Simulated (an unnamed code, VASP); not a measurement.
# SiC (wurtzite SiC, size series): VASP beside the unnamed code

One calculation is typed for both programs; each brings its own data sets. How far apart do they land? Of the first pair: The structure shown is the start of the unnamed-code relaxation below; VASP solves that cell, so the two are compared at the walk's first step.

Program: the unnamed code. Level of theory: plane waves, with VASP 6.6.1 beside it; r2SCAN. Results are calculated unless marked as measured.

## (1) The structure

The cell holds 144 atoms: 72 Si and 72 C. Its edges and angles: a = 9.359 Å, b = 9.290 Å, c = 20.070 Å, α = 90.0°, β = 90.0°, γ = 120.2°. It derives from SiC (wurtzite), repeated 3×3×4. As first built, before any earlier steps moved the atoms or strained the cell (in the runner's words): wurtzite SiC (a = 3.076 A, c = 5.048 A), 3 x 3 x 4 conventional cells; ideal positions.

## (2) the unnamed code: relaxation, r2SCAN

The unnamed code runs on its PAW soft_1 files.

The two programs are compared at the cell with which this relaxation starts, whose forces are those of its first step.

input.yaml reads:

```yaml
crystal:
  lattice:
    - [9.35945, 0.0, 0.0]
    - [-4.67972, 8.02527, 0.0]
    - [0.0, 0.0, 20.06966]
  atoms:
    - { symbol: Si, position: [0.0, 0.0, 0.00039] }
    - { symbol: C, position: [0.11111, 0.22222, 0.03086] }
    - { symbol: Si, position: [0.11111, 0.22222, 0.12539] }
    - { symbol: C, position: [0.0, 0.0, 0.15586] }
    - { symbol: Si, position: [0.0, 0.0, 0.25039] }
    - { symbol: C, position: [0.11111, 0.22222, 0.28086] }
    - { symbol: Si, position: [0.11111, 0.22222, 0.37539] }
    - { symbol: C, position: [0.0, 0.0, 0.40586] }
    - { symbol: Si, position: [0.0, 0.0, 0.50039] }
    - { symbol: C, position: [0.11111, 0.22222, 0.53086] }
    - { symbol: Si, position: [0.11111, 0.22222, 0.62539] }
    - { symbol: C, position: [0.0, 0.0, 0.65586] }
    - { symbol: Si, position: [0.0, 0.0, 0.75039] }
    - { symbol: C, position: [0.11111, 0.22222, 0.78086] }
    - { symbol: Si, position: [0.11111, 0.22222, 0.87539] }
    - { symbol: C, position: [0.0, 0.0, 0.90586] }
    - { symbol: Si, position: [0.0, 0.33333, 0.00039] }
    - { symbol: C, position: [0.11111, 0.55556, 0.03086] }
    - { symbol: Si, position: [0.11111, 0.55556, 0.12539] }
    - { symbol: C, position: [0.0, 0.33333, 0.15586] }
    - { symbol: Si, position: [0.0, 0.33333, 0.25039] }
    - { symbol: C, position: [0.11111, 0.55556, 0.28086] }
    - { symbol: Si, position: [0.11111, 0.55556, 0.37539] }
    - { symbol: C, position: [0.0, 0.33333, 0.40586] }
    - { symbol: Si, position: [0.0, 0.33333, 0.50039] }
    - { symbol: C, position: [0.11111, 0.55556, 0.53086] }
    - { symbol: Si, position: [0.11111, 0.55556, 0.62539] }
    - { symbol: C, position: [0.0, 0.33333, 0.65586] }
    - { symbol: Si, position: [0.0, 0.33333, 0.75039] }
    - { symbol: C, position: [0.11111, 0.55556, 0.78086] }
[... 108 atom lines left out ...]
    - { symbol: Si, position: [0.77778, 0.88889, 0.62539] }
    - { symbol: C, position: [0.66667, 0.66667, 0.65586] }
    - { symbol: Si, position: [0.66667, 0.66667, 0.75039] }
    - { symbol: C, position: [0.77778, 0.88889, 0.78086] }
    - { symbol: Si, position: [0.77778, 0.88889, 0.87539] }
    - { symbol: C, position: [0.66667, 0.66667, 0.90586] }
kpoints:
  mp_grid: { grid: [1, 1, 1] }
hamiltonian:
  xc: r2scan
  pseudopotentials: { kind: paw, paw: { folder: soft_1 } }
scf:
  occupations: { method: fixed }
output:
  forces: true
  eigenvalues: true
  stress: true
relax:
  f_tol: 0.05
  max_steps: 70
```

Run with:

```sh
> dft run input.yaml --threads 4 --pin off --max-ram 8192MiB --backend cpu --events-out ev --progress --plain --runs-dir out
```

Numbers of over 12 decimals in the logs are rounded to 6 here.

Log:

```text
Warning: the atoms were moved onto the symmetric positions of the space group found under crystal.symmetry.tolerance 1.0e-5 (fractional; no operation is sought that the atoms, as they stand in a round, miss by more than twice it, and no atom is moved by as much as it), and the run uses the moved positions. Before a round's move an operation carried an atom to 1.09e-4 Å from where it should land, the largest such dist [...]
[...]
- { symbol: Si, position: [0.111071, 0.888809, 0.375409] }
    - { symbol: C, position: [-0.000137319, 0.666392, 0.405841] }
    - { symbol: Si, position: [3.977548972866618e-5, 0.666746, 0.500409] }
    - { symbol: C, position: [0.111248, 0.889164, 0.530841] }
    - { symbol: Si, position: [0.111071, 0.888809, 0.625409] }
    - { symbol: C, position: [-0.000137319, 0.666392, 0.655841] }
    - { symbol: Si, position: [3.977548972866618e-5, 0.666746, 0.750409] }
    - { symbol: C, position: [0.111248, 0.889164, 0.780841] }
    - { symbol: Si, position: [0.111071, 0.888809, 0.875409] }
    - { symbol: C, position: [-0.000137319, 0.666392, 0.905841] }
    - { symbol: Si, position: [0.333373, 7.955097945735056e-5, 0.00040901] }
    - { symbol: C, position: [0.444582, 0.222497, 0.030841] }
    - { symbol: Si, position: [0.444405, 0.222143, 0.125409] }
    - { symbol: C, position: [0.333196, -0.000274638, 0.155841] }
    - { symbol: Si, position: [0.333373, 7.955097945735055e-5, 0.250409] }
    - { symbol: C, position: [0.444582, 0.222497, 0.280841] }
    - { symbol: Si, position: [0.444405, 0.222143, 0.375409] }
    - { symbol: C, position: [0.333196, -0.000274638, 0.405841] }
    - { symbol: Si, position: [0.333373, 7.955097945735053e-5, 0.500409] }
    - { symbol: C, position: [0.444582, 0.222497, 0.530841] }
    - { symbol: Si, position: [0.444405, 0.222143, 0.625409] }
    - { symbol: C, position: [0.333196, -0.000274638, 0.655841] }
    - { symbol: Si, position: [0.333373, 7.955097945735055e-5, 0.750409] }
    - { symbol: C, position: [0.444582, 0.222497, 0.780841] }
    - { symbol: Si, position: [0.444405, 0.222143, 0.875409] }
    - { symbol: C, position: [0.333196, -0.000274638, 0.905841] }
    - { symbol: Si, position: [0.333373, 0.333413, 0.00040901] }
    - { symbol: C, position: [0.444582, 0.555830, 0.030841] }
    - { symbol: Si, position: [0.444405, 0.555476, 0.125409] }
    - { symbol: C, position: [0.333196, 0.333059, 0.155841] }
    - { symbol: Si, position: [0.333373, 0.333413, 0.250409] }
    - { symbol: C, position: [0.444582, 0.555830, 0.280841] }
    - { symbol: Si, position: [0.444405, 0.555476, 0.375409] }
    - { symbol: C, position: [0.333196, 0.333059, 0.405841] }
    - { symbol: Si, position: [0.333373, 0.333413, 0.500409] }
    - { symbol: C, position: [0.444582, 0.555830, 0.530841] }
    - { symbol: Si, position: [0.444405, 0.555476, 0.625409] }
    - { symbol: C, position: [0.333196, 0.333059, 0.655841] }
    - { symbol: Si, position: [0.333373, 0.333413, 0.750409] }
    - { symbol: C, position: [0.444582, 0.555830, 0.780841] }
    - { symbol: Si, position: [0.444405, 0.555476, 0.875409] }
    - { symbol: C, position: [0.333196, 0.333059, 0.905841] }
    - { symbol: Si, position: [0.333373, 0.666746, 0.00040901] }
    - { symbol: C, position: [0.444582, 0.889164, 0.030841] }
    - { symbol: Si, position: [0.444405, 0.888809, 0.125409] }
    - { symbol: C, position: [0.333196, 0.666392, 0.155841] }
    - { symbol: Si, position: [0.333373, 0.666746, 0.250409] }
    - { symbol: C, position: [0.444582, 0.889164, 0.280841] }
[...]
- { symbol: Si, position: [0.666706, 0.666746, 0.00040901] }
    - { symbol: C, position: [0.777915, 0.889164, 0.030841] }
    - { symbol: Si, position: [0.777738, 0.888809, 0.125409] }
    - { symbol: C, position: [0.666529, 0.666392, 0.155841] }
    - { symbol: Si, position: [0.666706, 0.666746, 0.250409] }
    - { symbol: C, position: [0.777915, 0.889164, 0.280841] }
    - { symbol: Si, position: [0.777738, 0.888809, 0.375409] }
    - { symbol: C, position: [0.666529, 0.666392, 0.405841] }
    - { symbol: Si, position: [0.666706, 0.666746, 0.500409] }
    - { symbol: C, position: [0.777915, 0.889164, 0.530841] }
    - { symbol: Si, position: [0.777738, 0.888809, 0.625409] }
    - { symbol: C, position: [0.666529, 0.666392, 0.655841] }
    - { symbol: Si, position: [0.666706, 0.666746, 0.750409] }
    - { symbol: C, position: [0.777915, 0.889164, 0.780841] }
    - { symbol: Si, position: [0.777738, 0.888809, 0.875409] }
    - { symbol: C, position: [0.666529, 0.666392, 0.905841] }
```

The job ended after 61 s (4 threads of Intel Xeon Platinum 8488C (Sapphire Rapids), shared host; peak memory 4.5 GiB).

## (3) VASP: single point, r2SCAN, start cell, pair 1

The same cell, functional and mesh now go to VASP, with its own data sets.

Lines of VASP's logs that name or quote its potential files are left out.

INCAR reads:

```
SYSTEM = SiC
PREC = Accurate
ENCUT = 580
EDIFF = 1E-06
NELM = 120
ISMEAR = 0
SIGMA = 0.01
LREAL = Auto
ALGO = Normal
METAGGA = R2SCAN
LASPH = .TRUE.
NBANDS = 388
LORBIT = 11
LWAVE = .FALSE.
LCHARG = .FALSE.
ISIF = 2
GGA_COMPAT = .FALSE.
EFERMI = MIDGAP
LMIXTAU = .TRUE.
SYMPREC = 1E-04
```

POSCAR reads:

```
SiC
1.0
    9.3594500000      0.0000000000      0.0000000000
   -4.6797200000      8.0252700000      0.0000000000
    0.0000000000      0.0000000000     20.0696600000
Si C
72 72
Direct
    0.0000000000      0.0000000000      0.0003886463
    0.1111114077      0.2222230529      0.1253882726
    0.0000000000      0.0000000000      0.2503878989
    0.1111114077      0.2222230529      0.3753925079
    0.0000000000      0.0000000000      0.5003921342
    0.1111114077      0.2222230529      0.6253917605
    0.0000000000      0.0000000000      0.7503913868
    0.1111114077      0.2222230529      0.8753910131
    0.0000013353      0.3333345794      0.0003886463
    0.1111127431      0.5555576323      0.1253882726
    0.0000013353      0.3333345794      0.2503878989
    0.1111127431      0.5555576323      0.3753925079
    0.0000013353      0.3333345794      0.5003921342
    0.1111127431      0.5555576323      0.6253917605
    0.0000013353      0.3333345794      0.7503913868
    0.1111127431      0.5555576323      0.8753910131
    0.0000026706      0.6666691588      0.0003886463
    0.1111140784      0.8888922117      0.1253882726
    0.0000026706      0.6666691588      0.2503878989
    0.1111140784      0.8888922117      0.3753925079
    0.0000026706      0.6666691588      0.5003921342
    0.1111140784      0.8888922117      0.6253917605
    0.0000026706      0.6666691588      0.7503913868
    0.1111140784      0.8888922117      0.8753910131
    0.3333315526      0.0000000000      0.0003886463
    0.4444429604      0.2222230529      0.1253882726
    0.3333315526      0.0000000000      0.2503878989
    0.4444429604      0.2222230529      0.3753925079
    0.3333315526      0.0000000000      0.5003921342
    0.4444429604      0.2222230529      0.6253917605
[... 108 atom lines left out ...]
    0.7777771836      0.8888922117      0.2808617585
    0.6666657759      0.6666691588      0.4058613848
    0.7777771836      0.8888922117      0.5308610111
    0.6666657759      0.6666691588      0.6558606374
    0.7777771836      0.8888922117      0.7808602637
    0.6666657759      0.6666691588      0.9058598900
```

KPOINTS reads:

```
Automatic mesh
0
Gamma
1 1 1
0 0 0
```

PAW data sets: Si and C (PBE family, release 64).

Run with:

```sh
> export OMP_NUM_THREADS=3
> mpirun -np 1 vasp_gam
```

Log:

```text
[banner, memory and clock lines left out]
running    1 mpi-ranks, on    1 nodes
[...]
Offloading initialized ...    1 GPUs detected
[...]
|                                                                             |
|               ----> ADVICE to this user running VASP <----                  |
|                                                                             |
|     You enforced a specific xc type in the INCAR file but a different       |
|     [... a line on the potential file left out ...]
|     I HOPE YOU KNOW WHAT YOU ARE DOING!                                     |
|                                                                             |

 LDA part: xc-table for (None), standard interpolation
 POSCAR, INCAR and KPOINTS ok, starting setup
[...]
WARNING: random wavefunctions but no delay for mixing, default for NELMDL
 entering main loop
       N       E                     dE             d eps       ncg     rms          rms(c)
DAV:   1     0.336121218521E+04    0.33612E+04   -0.33208E+05   776   0.161E+03
DAV:   2    -0.118276546767E+04   -0.45440E+04   -0.42599E+04   996   0.304E+02
DAV:   3    -0.158390812893E+04   -0.40114E+03   -0.39645E+03   944   0.858E+01
DAV:   4    -0.159402378374E+04   -0.10116E+02   -0.10072E+02   928   0.148E+01
[...]
DAV:  12    -0.137252121909E+04   -0.89972E-05   -0.20747E-04   928   0.227E-02    0.440E-02
DAV:  13    -0.137252120580E+04    0.13293E-04   -0.10383E-05   888   0.637E-03    0.118E-02
DAV:  14    -0.137252120623E+04   -0.42493E-06   -0.30644E-06   584   0.262E-03
   1 F= -.13725212E+04 E0= -.13725212E+04  d E =0.000000E+00
```

From OUTCAR (step 3):

```text
  FREE ENERGIE OF THE ION-ELECTRON SYSTEM (eV)
  ---------------------------------------------------
  free  energy   TOTEN  =     -1372.5212062260 eV

  energy  without entropy=    -1372.5212062260  energy(sigma->0) =    -1372.52120623
```

The PAW data sets were made with PBE, which is usual practice but a small mismatch for other functionals.

## (4) Comparison

Known differences besides the potentials themselves: VASP keeps PBE cores, the unnamed code makes them for the functional; fixed occupations in the unnamed code, narrow Gaussian smearing in VASP; the unnamed code takes its cutoff from its data sets, VASP runs at 580 eV. Total energies have different zeros and are not compared.

Forces on 10 of the 144 atoms, those with the largest forces and the largest differences (eV/Å; atoms numbered as in POSCAR):

```
atom        unnamed x, y, z           VASP x, y, z
 Si1   0.000, -0.064, 0.037   0.000, -0.063, 0.037
 Si2    0.000, 0.064, 0.037    0.000, 0.063, 0.037
 Si3   0.000, -0.064, 0.037   0.000, -0.063, 0.037
 C97   0.000, 0.081, -0.037   0.000, 0.081, -0.037
 C98  0.000, -0.081, -0.037  0.000, -0.081, -0.037
 C99   0.000, 0.081, -0.037   0.000, 0.081, -0.037
C100  0.000, -0.081, -0.037  0.000, -0.081, -0.037
C101   0.000, 0.081, -0.037   0.000, 0.081, -0.037
C102  0.000, -0.081, -0.037  0.000, -0.081, -0.037
C103   0.000, 0.081, -0.037   0.000, 0.081, -0.037
```

The forces differ by 0.4 meV/Å r.m.s., which is 0.8 % of the r.m.s. force of 0.047 eV/Å (both taken over all components).

## (5) the unnamed code: relaxation, r2SCAN

This run makes the geometry at which the two programs are then compared.

The structure compared here is the end of the unnamed-code relaxation.

This is the run of step 2 again, met here at its other cell.

## (6) VASP: single point, r2SCAN, relaxed atoms in a fixed cell, pair 2

The same cell, functional and mesh now go to VASP, with its own data sets.

INCAR: that of step 3 with these lines changed.

```diff
@@ -2,3 +2,3 @@
 PREC = Accurate
-ENCUT = 580
+ENCUT = 660
 EDIFF = 1E-06
@@ -19,2 +19 @@
 LMIXTAU = .TRUE.
-SYMPREC = 1E-04
```

POSCAR reads:

```
SiC
1.0
    9.3594500000     -0.0000030000      0.0000000000
   -4.6797220000      8.0252710000      0.0000000000
    0.0000000000      0.0000000000     20.0696600000
Si C
72 72
Direct
    0.0000400000      0.0000800000      0.0004100000
    0.1110700000      0.2221400000      0.1254100000
    0.0000400000      0.0000800000      0.2504100000
    0.1110700000      0.2221400000      0.3754100000
    0.0000400000      0.0000800000      0.5004100000
    0.1110700000      0.2221400000      0.6254100000
    0.0000400000      0.0000800000      0.7504100000
    0.1110700000      0.2221400000      0.8754100000
    0.0000400000      0.3334100000      0.0004100000
    0.1110700000      0.5554800000      0.1254100000
    0.0000400000      0.3334100000      0.2504100000
    0.1110700000      0.5554800000      0.3754100000
    0.0000400000      0.3334100000      0.5004100000
    0.1110700000      0.5554800000      0.6254100000
    0.0000400000      0.3334100000      0.7504100000
    0.1110700000      0.5554800000      0.8754100000
    0.0000400000      0.6667500000      0.0004100000
    0.1110700000      0.8888100000      0.1254100000
    0.0000400000      0.6667500000      0.2504100000
    0.1110700000      0.8888100000      0.3754100000
    0.0000400000      0.6667500000      0.5004100000
    0.1110700000      0.8888100000      0.6254100000
    0.0000400000      0.6667500000      0.7504100000
    0.1110700000      0.8888100000      0.8754100000
    0.3333700000      0.0000800000      0.0004100000
    0.4444000000      0.2221400000      0.1254100000
    0.3333700000      0.0000800000      0.2504100000
    0.4444000000      0.2221400000      0.3754100000
    0.3333700000      0.0000800000      0.5004100000
    0.4444000000      0.2221400000      0.6254100000
[... 108 atom lines left out ...]
    0.7779200000      0.8891600000      0.2808400000
    0.6665300000      0.6663900000      0.4058400000
    0.7779200000      0.8891600000      0.5308400000
    0.6665300000      0.6663900000      0.6558400000
    0.7779200000      0.8891600000      0.7808400000
    0.6665300000      0.6663900000      0.9058400000
```

KPOINTS is that of step 3.

Log:

```text
[banner, memory and clock lines left out]
running    1 mpi-ranks, on    1 nodes
[...]
Offloading initialized ...    1 GPUs detected
[...]
[... a notice as in an earlier step ...]

 LDA part: xc-table for (None), standard interpolation
 POSCAR, INCAR and KPOINTS ok, starting setup
[...]
entering main loop
       N       E                     dE             d eps       ncg     rms          rms(c)
DAV:   1     0.363017034631E+04    0.36302E+04   -0.36029E+05   776   0.179E+03
DAV:   2    -0.115202598784E+04   -0.47822E+04   -0.44906E+04  1004   0.317E+02
DAV:   3    -0.158285138939E+04   -0.43083E+03   -0.42543E+03   944   0.892E+01
DAV:   4    -0.159414020896E+04   -0.11289E+02   -0.11237E+02   920   0.156E+01
[...]
DAV:  13    -0.137274917216E+04    0.15263E-04   -0.14910E-05   912   0.682E-03    0.113E-02
DAV:  14    -0.137274917079E+04    0.13708E-05   -0.22568E-06   544   0.231E-03    0.402E-03
DAV:  15    -0.137274917005E+04    0.74646E-06   -0.15786E-06   520   0.183E-03
   1 F= -.13727492E+04 E0= -.13727492E+04  d E =0.000000E+00
```

OUTCAR, selected parts (step 6):

```text
  FREE ENERGIE OF THE ION-ELECTRON SYSTEM (eV)
  ---------------------------------------------------
  free  energy   TOTEN  =     -1372.7491700455 eV

  energy  without entropy=    -1372.7491700455  energy(sigma->0) =    -1372.74917005
```

The run ends at a pressure of -2.69 GPa, with forces up to 0.057 eV/Å.

## (7) Differences

What differs besides the data sets and the points named for the pairs above, as far as they apply: the unnamed code takes its cutoff from its data sets, VASP runs at 660 eV. Total energies have different zeros and are not compared.

The two programs side by side:

```
              quantity  unnamed  VASP  difference
        pressure (GPa)   -2.23  -2.69       +0.45
gap on the k mesh (eV)   2.656  2.667      -0.011
```

Forces on 10 of the 144 atoms, those with the largest forces and the largest differences (eV/Å; atoms numbered as in POSCAR):

```
atom      unnamed x, y, z         VASP x, y, z
Si36  0.000, 0.045, 0.023  0.009, 0.042, 0.020
Si38  0.000, 0.045, 0.023  0.009, 0.042, 0.020
Si40  0.000, 0.045, 0.023  0.009, 0.042, 0.020
Si42  0.000, 0.045, 0.023  0.002, 0.051, 0.022
Si44  0.000, 0.045, 0.023  0.002, 0.051, 0.022
Si48  0.000, 0.045, 0.023  0.002, 0.051, 0.022
Si58  0.000, 0.045, 0.023  0.000, 0.052, 0.022
Si60  0.000, 0.045, 0.023  0.000, 0.052, 0.022
Si62  0.000, 0.045, 0.023  0.000, 0.052, 0.022
Si64  0.000, 0.045, 0.023  0.000, 0.052, 0.022
```

The forces differ by 2.3 meV/Å r.m.s., which is 7.6 % of the r.m.s. force of 0.030 eV/Å (both taken over all components). A gap on the mesh is an upper bound, since the band edges may lie between its points.

## (8) Results

```yaml
r_m_s_force_difference_single_point_r2scan_start_cell_pair_1: 0.36 meV/Å
r_m_s_force_difference_single_point_r2scan_relaxed_atoms_in_a_fixed_cell_pair_2: 2.3 meV/Å
```

The r.m.s. force difference is 2.3 meV/Å (single point, r2SCAN, relaxed atoms in a fixed cell, pair 2), within the 12 meV/Å picked in this series as the mark of a large difference. VASP runs on this material, other cells and data sets included, that failed, so that no pair exists: single point, r2SCAN (refused). How closely two codes agree says nothing of how well the functional describes the real material.

[Lines on the potential files, build, host, timing and source positions are cut from VASP's logs without a mark.]

[Logs are printed without paths, hosts, clocks, repeated set-up lines and the standing remarks that a program may print on its own settings, such as how far it seeks lower states.]

[Hosts, paths, dates, database ids (printed as entryN), source tags and the programs' standing remarks are cut or masked in the printed files.]

[VASP runs that did not converge can be left out without a line of their own.]
